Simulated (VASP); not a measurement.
VASP runs on NiSb (NiAs type) share one base input (PBE GGA, plane waves, VASP's PBE PAW potentials (set 64)) and change the settings named in each case.

File POSCAR:
```
NiSb
1
    2.0091170000    -3.3216480000     0.0000000000
    2.0091170000     3.3216480000     0.0000000000
    0.0000000000     0.0000000000     5.1233900000
Ni Sb
2 2
Direct
  0.0000000000   0.0000000000   0.5000000000
  0.0000000000   0.0000000000   0.0000000000
  0.3333330000   0.6666670000   0.2500000000
  0.6797060000   0.3463720000   0.7500000000
```

### INCAR
```
ALGO = Normal   ! blocked Davidson
LASPH = T
LMAXMIX = 4
GGA = PE
ISMEAR = 1   ! Methfessel-Paxton
EDIFF = 1E-6   ! SCF stop (eV)
NELM = 100
SIGMA = 0.1   ! width (eV)
ENCUT = 400   ! plane-wave cut-off (eV)
PREC = Accurate
ISIF = 2   ! forces and stress, cell fixed
LWAVE = F
LREAL = F
LCHARG = F
SYSTEM = NiSb
```

**KPOINTS**
```
Automatic mesh
0
Gamma
8 8 6
0 0 0
```

POTCAR, in this order: Ni Sb (PBE.64 set). Program: vasp_std.

```tsv
change	E(σ→0) (eV/atom)	pressure (GPa)	largest force (eV/Å)	−TS (eV)
base run	-5.0609	3.81	0.458	-0.0007
LDAU = .TRUE., LDAUJ = 0 0, LDAUL = 2 -1, LDAUTYPE = 2, LDAUU = 1.0 0	-4.7501	2.97	0.447	-0.0009
LDAU = .TRUE., LDAUJ = 0 0, LDAUL = 2 -1, LDAUTYPE = 2, LDAUU = 2.0 0	-4.4483	?	?	?
LDAU = .TRUE., LDAUJ = 0 0, LDAUL = 2 -1, LDAUTYPE = 2, LDAUU = 3.0 0	-4.1558	1.03	0.414	-0.0011
LDAU = .TRUE., LDAUJ = 0 0, LDAUL = 2 -1, LDAUTYPE = 2, LDAUU = 4.0 0	-3.8734	?	?	?
LDAU = .TRUE., LDAUJ = 0 0, LDAUL = 2 -1, LDAUTYPE = 2, LDAUU = 5.0 0	-3.6016	-0.96	0.374	-0.0011
LDAU = .TRUE., LDAUJ = 0 0, LDAUL = 2 -1, LDAUTYPE = 2, LDAUU = 6.0 0	-3.3412	-2.05	0.358	-0.0007
LDAU = .TRUE., LDAUJ = 0 0, LDAUL = 2 -1, LDAUTYPE = 2, LDAUU = 8.0 0	-2.8573	-4.39	0.321	0.0001
LDAU = .TRUE., LDAUJ = 0 0, LDAUL = 2 -1, LDAUTYPE = 2, LDAUU = 5.0 0, LMAXMIX = 2	-3.6016	-0.92	0.374	-0.0011
```

Task: Fill in the missing entries.

Result: 
- LDAU = .TRUE., LDAUJ = 0 0, LDAUL = 2 -1, LDAUTYPE = 2, LDAUU = 4.0 0, pressure (GPa): 0.03
- LDAU = .TRUE., LDAUJ = 0 0, LDAUL = 2 -1, LDAUTYPE = 2, LDAUU = 4.0 0, largest force (eV/Å): 0.393
- LDAU = .TRUE., LDAUJ = 0 0, LDAUL = 2 -1, LDAUTYPE = 2, LDAUU = 4.0 0, −TS (eV): -0.0013
- LDAU = .TRUE., LDAUJ = 0 0, LDAUL = 2 -1, LDAUTYPE = 2, LDAUU = 2.0 0, pressure (GPa): 1.92
- LDAU = .TRUE., LDAUJ = 0 0, LDAUL = 2 -1, LDAUTYPE = 2, LDAUU = 2.0 0, largest force (eV/Å): 0.433
- LDAU = .TRUE., LDAUJ = 0 0, LDAUL = 2 -1, LDAUTYPE = 2, LDAUU = 2.0 0, −TS (eV): -0.0010

Energies of different potentials or functionals have different zeros. Unless said otherwise, spin-orbit coupling is left out, though it shifts the bands of the heavy elements here.

Left out are runs that ran out of time, are held back, or changed the cell or the kind of run, fixed moments of cells without a moment, rows past the twelfth, gaps on odd meshes, pressures of charged cells and columns that move by less than the noise.

The compound is NiSb in the NiAs type structure. The cell was not relaxed at this level, it is distorted from the ideal structure. The run is not spin-polarised, so no magnetic state was tried.
